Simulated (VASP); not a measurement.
# GaS monolayer under biaxial strain, part 2 of 7

Aim: strain GaS monolayer in both directions of its plane and follow energy, thickness and gap.

VASP 6.6.1, plane waves and PAW; the level of theory is named at each step.

So far, gap on the k-mesh (eV): step 2 (relaxing the monolayer) 2.54.

### 4. Vacuum level and density of states

Level of this step: PBE with D3(BJ); plane waves and PAW (Ga, S) (VASP).

A static run writes the electrostatic potential without exchange and correlation (LVHAR), which is flat in the vacuum and gives the level to count from. The dipole correction cancels the field that unlike faces would set up across the vacuum.

INCAR

```
SYSTEM = GaS
PREC = Normal
ENCUT = 350
EDIFF = 1E-06
NELM = 120
ISMEAR = 0
SIGMA = 0.03
LREAL = .FALSE.
ALGO = Fast
GGA = PE
IVDW = 12
NBANDS = 15
LORBIT = 11
LWAVE = .FALSE.
LCHARG = .TRUE.
IDIPOL = 3
LDIPOL = .TRUE.
DIPOL = 0.5 0.5 0.5
LVHAR = .TRUE.
LVACPOTAV = .TRUE.
NEDOS = 1500
LELF = .TRUE.
```

POSCAR

```
GaS
1.0
    3.6031627743      0.0000000000      0.0000000000
   -1.8015813871      3.1204304965      0.0000000000
    0.0000000000      0.0000000000     22.0000000000
Ga S
2 2
Direct
    0.3333333333      0.6666666667      0.4442858712
    0.3333333333      0.6666666667      0.5557141288
    0.6666666667      0.3333333333      0.3942470002
    0.6666666667      0.3333333333      0.6057529998
```

KPOINTS

```
Automatic mesh
0
Gamma
12 12 1
0 0 0
```

KPOINTS_OPT

```
Line mode
14
Line-mode
Reciprocal
  0.00000000   0.00000000   0.00000000 GAMMA
  0.50000000   0.00000000   0.00000000 M

  0.50000000   0.00000000   0.00000000 M
  0.33333333   0.33333333   0.00000000 K

  0.33333333   0.33333333   0.00000000 K
  0.00000000   0.00000000   0.00000000 GAMMA
```

PAW data sets: Ga and S (PBE family, release 64).

On the command line:

```console
$ mpirun -np 4 vasp_std
```

The log of the run:

```text
[banner, memory and clock lines left out]
running    4 mpi-ranks, on    1 nodes
 distrk:  each k-point on    4 cores,    1 groups
 distr:  one band on    1 cores,    4 groups

 POSCAR found type information on POSCAR GaS
 POSCAR found :  2 types and       4 ions
 LDA part: xc-table for (Slater+PW92), standard interpolation
|                                                                             |
|           W    W    AA    RRRRR   N    N  II  N    N   GGGG   !!!           |
|           W    W   A  A   R    R  NN   N  II  NN   N  G    G  !!!           |
|           W    W  A    A  R    R  N N  N  II  N N  N  G       !!!           |
|           W WW W  AAAAAA  RRRRR   N  N N  II  N  N N  G  GGG   !            |
|           WW  WW  A    A  R   R   N   NN  II  N   NN  G    G                |
|           W    W  A    A  R    R  N    N  II  N    N   GGGG   !!!           |
|                                                                             |
|     The number of bands has been changed from the values supplied in        |
|     The orbitals not found in the WAVECAR file will be initialized with     |
|     random numbers, which is usually adequate. For correlated               |
|     calculations, however, you should redo the groundstate calculation.     |
|     I found NBANDS = 15. Now, NBANDS = 16.                                  |
|                                                                             |

 POSCAR, INCAR and KPOINTS ok, starting setup
 FFT: planning ... GRIDC
 FFT: planning ... GRID_SOFT
 FFT: planning ... GRID
 WAVECAR not read
 entering main loop
       N       E                     dE             d eps       ncg     rms          rms(c)
DAV:   1     0.105834514614E+03    0.10583E+03   -0.47328E+03   608   0.591E+02
DAV:   2    -0.320876832092E+01   -0.10904E+03   -0.10098E+03   872   0.135E+02
DAV:   3    -0.168447532331E+02   -0.13636E+02   -0.13500E+02   800   0.553E+01
DAV:   4    -0.172032842471E+02   -0.35853E+00   -0.35783E+00   856   0.110E+01
DAV:   5    -0.172126314144E+02   -0.93472E-02   -0.93460E-02   832   0.177E+00    0.923E+00
RMM:   6    -0.167424384729E+02    0.47019E+00   -0.62149E-01   668   0.339E+00    0.609E+00
RMM:   7    -0.166937028902E+02    0.48736E-01   -0.51956E-01   691   0.330E+00    0.120E+00
RMM:   8    -0.166732311232E+02    0.20472E-01   -0.56849E-02   693   0.133E+00    0.249E-01
RMM:   9    -0.166733260771E+02   -0.94954E-04   -0.62822E-03   770   0.537E-01    0.125E-01
RMM:  10    -0.166732719478E+02    0.54129E-04   -0.12098E-03   808   0.229E-01    0.407E-02
RMM:  11    -0.166733490138E+02   -0.77066E-04   -0.32168E-04   809   0.112E-01    0.568E-02
RMM:  12    -0.166733739879E+02   -0.24974E-04   -0.93761E-05   801   0.541E-02    0.942E-03
RMM:  13    -0.166735090505E+02   -0.13506E-03   -0.70881E-05   763   0.369E-02    0.353E-02
RMM:  14    -0.166735527464E+02   -0.43696E-04   -0.10934E-05   766   0.185E-02    0.144E-02
RMM:  15    -0.166735874280E+02   -0.34682E-04   -0.63949E-06   720   0.125E-02    0.579E-03
RMM:  16    -0.166736116671E+02   -0.24239E-04   -0.33131E-06   669   0.778E-03    0.367E-03
RMM:  17    -0.166736130459E+02   -0.13788E-05   -0.49550E-07   562   0.360E-03    0.290E-03
RMM:  18    -0.166736178995E+02   -0.48536E-05   -0.38063E-07   581   0.277E-03    0.665E-04
RMM:  19    -0.166736190714E+02   -0.11719E-05   -0.14270E-07   482   0.152E-03    0.845E-04
RMM:  20    -0.166736217949E+02   -0.27235E-05   -0.67296E-08   405   0.141E-03    0.298E-04
RMM:  21    -0.166736223882E+02   -0.59334E-06   -0.16626E-08   304   0.116E-03
|                                                                             |
|           W    W    AA    RRRRR   N    N  II  N    N   GGGG   !!!           |
|           W    W   A  A   R    R  NN   N  II  NN   N  G    G  !!!           |
|           W    W  A    A  R    R  N N  N  II  N N  N  G       !!!           |
|           W WW W  AAAAAA  RRRRR   N  N N  II  N  N N  G  GGG   !            |
|           WW  WW  A    A  R   R   N   NN  II  N   NN  G    G                |
|           W    W  A    A  R    R  N    N  II  N    N   GGGG   !!!           |
|                                                                             |
|     Did not find any points to average over, which means that no vacuum     |
|     field-free region was found. Please increase the size of  your cell     |
|     in the dimension of the dipole correction to obtain accurate            |
|     workfunction values.                                                    |
|                                                                             |

   1 F= -.17506928E+02 E0= -.17506928E+02  d E =-.801173E-12
 Start KPOINTS_OPT (optional k-point list driver)
k-point batch [1-19\42]
       N       E                     dE             ncg
DAV:   1    -0.672228821562E+03   -0.60945E+04      608
DAV:   2    -0.258824140506E+04   -0.19160E+04      912
DAV:   3    -0.282302516676E+04   -0.23478E+03      776
DAV:   4    -0.282869416908E+04   -0.56690E+01      832
DAV:   5    -0.282885255274E+04   -0.15838E+00      824
DAV:   6    -0.282885971153E+04   -0.71588E-02      888
DAV:   7    -0.282885996413E+04   -0.25260E-03      888
DAV:   8    -0.282885997726E+04   -0.13133E-04      816
DAV:   9    -0.282885997769E+04   -0.42682E-06      640
[...]
k-point batch [39-42\42]
       N       E                     dE             ncg
DAV:   1     0.617493959051E+04   -0.29648E+03      136
DAV:   2     0.583512153406E+04   -0.33982E+03      184
DAV:   3     0.578426578076E+04   -0.50856E+02      168
DAV:   4     0.578303293845E+04   -0.12328E+01      192
DAV:   5     0.578301563838E+04   -0.17300E-01      176
DAV:   6     0.578301458303E+04   -0.10554E-02      216
DAV:   7     0.578301457850E+04   -0.45227E-05      184
DAV:   8     0.578301457841E+04   -0.97627E-07      152
```

The job ended after 19 s (4 MPI ranks of Intel Xeon Platinum 8488C (Sapphire Rapids), shared host; peak memory 0.63 GiB; 73 s of CPU time).

From OUTCAR (step 4):

```text
The static configuration has the point symmetry D_3h.

 Found     19 irreducible k-points:

   k-points           NKPTS =     19   k-points in BZ     NKDIM =     19   number of bands    NBANDS=     16

   NELECT =      18.0000    total number of electrons

 E-fermi :  -3.2646

 k-point     1 :       0.0000    0.0000    0.0000
  band No.  band energies     occupation
    ...
      5      -4.2101      2.00000
      6      -4.2101      2.00000
      7      -4.1171      2.00000
      8      -4.1171      2.00000
      9      -3.5092      2.00000
     10      -0.8022      0.00000
     11       0.2783      0.00000
     12       2.0209      0.00000
     13       2.0209      0.00000
     14       2.4768      0.00000
    ...

 k-point     2 :       0.0833    0.0000    0.0000
  band No.  band energies     occupation
    ...
      5      -4.7130      2.00000
      6      -4.5933      2.00000
      7      -4.3200      2.00000
      8      -4.2148      2.00000
      9      -3.4407      2.00000
     10      -0.4087      0.00000
     11       0.6571      0.00000
     12       1.6732      0.00000
     13       2.1497      0.00000
     14       2.5283      0.00000
    ...

 Edisp (eV)   -0.83331

  Total      -0.00699    -0.00699     0.07970    -0.00000     0.00000     0.00000
  in kB      -0.04527    -0.04527     0.51626    -0.00000     0.00000     0.00000
  external pressure =        0.14 kB  Pullay stress =        0.00 kB

 POSITION                                       TOTAL-FORCE (eV/Angst)
 -----------------------------------------------------------------------------------
     -0.00000      2.08029      9.77429        -0.000000      0.000000     -0.013797
     -0.00000      2.08029     12.22571        -0.000000     -0.000000      0.013797
      1.80158      1.04014      8.67343         0.000000     -0.000000     -0.013038
      1.80158      1.04014     13.32657         0.000000      0.000000      0.013038
 -----------------------------------------------------------------------------------
    total drift:                                0.000012     -0.000007      0.000000

  FREE ENERGIE OF THE ION-ELECTRON SYSTEM (eV)
  ---------------------------------------------------
  free  energy   TOTEN  =       -17.5069282656 eV

  energy  without entropy=      -17.5069282656  energy(sigma->0) =      -17.50692827

 vacuum level on the upper side and lower side of the slab         2.886         2.886

[... 9 parts as in an earlier step ...]

[... 5 further parts left out ...]
```

Numbers from this step:

```
electronic cycles                                 : 21
Fermi energy                                      : -3.265 eV
least gap on mesh and path                        : 2.541 eV
least direct gap on mesh and path                 : 2.707 eV
vacuum levels                                     : 2.886, 2.886 eV
ionisation potentials of the upper and lower face : 6.286, 6.286 eV
electron affinities of the upper and lower face   : 3.745, 3.745 eV
```

The electronic bands at the labelled points (eV, zero at the valence-band top; v1 is the highest filled band, c1 the lowest empty one):

```
          point     v4     v3     v2     v1    c1    c2    c3    c4
              Γ  -0.81  -0.72  -0.72  -0.11  2.60  3.68  5.42  5.42
0.46 of the way  -2.26  -1.45  -1.29  -0.06  3.38  3.61  5.60  5.66
              M  -2.08  -1.87  -1.80  -1.18  2.54  2.81  4.67  4.88
0.46 of the way  -2.80  -2.44  -1.65  -1.17  2.97  3.45  5.13  5.42
              K  -3.69  -2.17  -1.53  -1.33  2.74  3.89  4.97  5.82
0.46 of the way  -2.40  -2.12  -2.09  -0.23  3.68  3.99  4.94  6.12
              Γ  -0.81  -0.72  -0.72  -0.11  2.60  3.68  5.42  5.42
```

Of the projections kept (Ga, S), the largest for each band there; the rest of the weight can lie on other orbitals:

| point | v4 | v3 | v2 | v1 | c1 | c2 | c3 | c4 |
| --- | --- | --- | --- | --- | --- | --- | --- | --- |
| Γ | S 0.77 | S 0.80 | S 0.80 | S 0.64 | Ga 0.52 | Ga 0.75 | Ga 0.93 | Ga 0.93 |
| M | S 0.66 | S 0.70 | S 0.77 | Ga 0.61 | Ga 0.60 | Ga 0.69 | Ga 0.84 | Ga 0.79 |
| K | S 0.62 | S 0.74 | S 0.82 | Ga 0.75 | Ga 0.64 | Ga 0.67 | Ga 0.55 | Ga 0.73 |
| Γ | S 0.77 | S 0.80 | S 0.80 | S 0.64 | Ga 0.52 | Ga 0.75 | Ga 0.93 | Ga 0.93 |

Zero at the Fermi level. Planar average of the electrostatic potential against height:

height (Å), planar average of the electrostatic potential (eV) and a bar from the least value:
```
      0.0        6.2 ##############################
      0.5        6.2 ##############################
      1.0        6.2 ##############################
      1.5        6.2 ##############################
      2.0        6.2 ##############################
      2.5        6.2 ##############################
      3.0        6.2 ##############################
      3.5        6.2 ##############################
      4.0        6.2 ##############################
      4.5        6.2 ##############################
      5.0        6.2 ##############################
      5.5        6.1 ##############################
      6.0        6.1 ##############################
      6.5        6.1 ##############################
      7.0        5.9 ##############################
      7.5        5.1 ############################
      8.0        0.8 ####################
      8.5       -9.2 ##
      9.0      -10.5 
      9.5       -3.1 #############
     10.0       -1.2 #################
     10.5       -0.3 ##################
     11.0        2.8 ########################
     11.5       -0.3 ##################
     12.0       -1.2 #################
     12.5       -3.1 #############
     13.0      -10.5 
     13.5       -9.2 ##
     14.0        0.8 ####################
     14.5        5.1 ############################
     15.0        5.9 ##############################
     15.5        6.1 ##############################
     16.0        6.1 ##############################
     16.5        6.1 ##############################
     17.0        6.2 ##############################
     17.5        6.2 ##############################
     18.0        6.2 ##############################
     18.5        6.2 ##############################
     19.0        6.2 ##############################
     19.5        6.2 ##############################
     20.0        6.2 ##############################
     20.5        6.2 ##############################
     21.0        6.2 ##############################
     21.5        6.2 ##############################
```

Density of states in the PAW spheres, an atom over height of the layer and energy from the Fermi level.

Values in states/eV, 22 rows by 4 columns, each cell a mean:
```
0.00 0.00 0.00 0.00
0.18 0.13 0.13 0.18
0.26 0.24 0.24 0.26
0.21 0.19 0.19 0.21
0.51 0.43 0.43 0.51
0.57 0.26 0.26 0.57
1.04 0.37 0.37 1.04
1.03 0.46 0.46 1.03
0.37 0.23 0.23 0.37
0.39 0.30 0.30 0.39
0.58 0.48 0.48 0.58
0.18 0.16 0.16 0.18
0.05 0.05 0.05 0.05
0.09 0.10 0.10 0.09
0.10 0.13 0.13 0.10
0.13 0.20 0.20 0.13
0.38 0.79 0.79 0.38
0.15 0.38 0.38 0.15
0.17 0.55 0.55 0.17
0.01 0.02 0.02 0.01
0.00 0.00 0.00 0.00
0.00 0.00 0.00 0.00
```
Columns: height of the layer (Å) from 8.7 to 13.3 (not evenly spaced); rows upwards: energy from the Fermi level (eV) from -7.9 to 0.5.

Valence density in the ca plane at fractional y = 0.333, with atoms of S within 0.2 Å of it. It is the smooth field of the valence electrons, not physical close to the nuclei.

Ten even steps from '0' (0.0 e/Å³) to '9' (1.1 e/Å³), each cell a mean:
```
00000000000000000024664210000123565310000000
00000000000000000159998410000126999720000000
00000000000000000279349510000137817941000000
00000000000000000269679410000137959831000000
00000000000000000136896310000125898520000000
00000000000000000012343210000112343100000000
00000000000000000000111111101111111000000000
00000000000000000000011111111111110000000000
00000000000000000001122111000112221000000000
```
Columns run along c (16.0 Å, from fractional 0.06 to 0.78 of the cell), rows up along a (3.6 Å). Atoms in or near the plane, at fractional coordinates: S at (0.39, 0.67), S at (0.61, 0.67).

ELF in the ca plane at fractional y = 0.333, with atoms of S within 0.2 Å of it. It is the smooth field of the valence electrons, not physical close to the nuclei.

Values, 5 rows by 16 columns, each cell a mean:
```
0.00 0.00 0.00 0.00 0.03 0.31 0.77 0.82 0.68 0.17 0.20 0.72 0.82 0.72 0.24 0.00
0.00 0.00 0.00 0.00 0.02 0.36 0.89 0.60 0.69 0.12 0.17 0.69 0.64 0.87 0.47 0.00
0.00 0.00 0.00 0.00 0.01 0.31 0.76 0.81 0.68 0.18 0.21 0.72 0.82 0.73 0.23 0.02
0.00 0.00 0.00 0.00 0.00 0.07 0.19 0.40 0.47 0.49 0.48 0.48 0.38 0.17 0.06 0.00
0.00 0.00 0.00 0.00 0.01 0.04 0.16 0.38 0.46 0.50 0.49 0.46 0.36 0.16 0.06 0.01
```
Columns run along c (16.0 Å, from fractional 0.06 to 0.78 of the cell), rows up along a (3.6 Å). Atoms in or near the plane, at fractional coordinates: S at (0.39, 0.67), S at (0.61, 0.67).

The map of layer states is cut here 0.5 eV above the Fermi level, so it leaves out the states above that.

The vacuum level lies 6.29 eV above the highest filled level at the upper face; both faces agree, as the slab has next to no dipole.

The program found no field-free point at its default tolerance, but its printed level agrees with the flat part of the planar average.

[end of part 2 of 7]

[Lines on the potential files, build, host, timing and source positions are cut from VASP's logs without a mark.]

[Logs are printed without paths, hosts, clocks, repeated set-up lines and the standing remarks that a program may print on its own settings, such as how far it seeks lower states.]

[Hosts, paths, dates, database ids (printed as entryN), source tags and the programs' standing remarks are cut or masked in the printed files.]

[Runs that stopped without an error message from VASP are left out.]

[In band tables of VASP the shares of atoms and orbitals are scaled to a sum of 1 inside the atoms' spheres.]
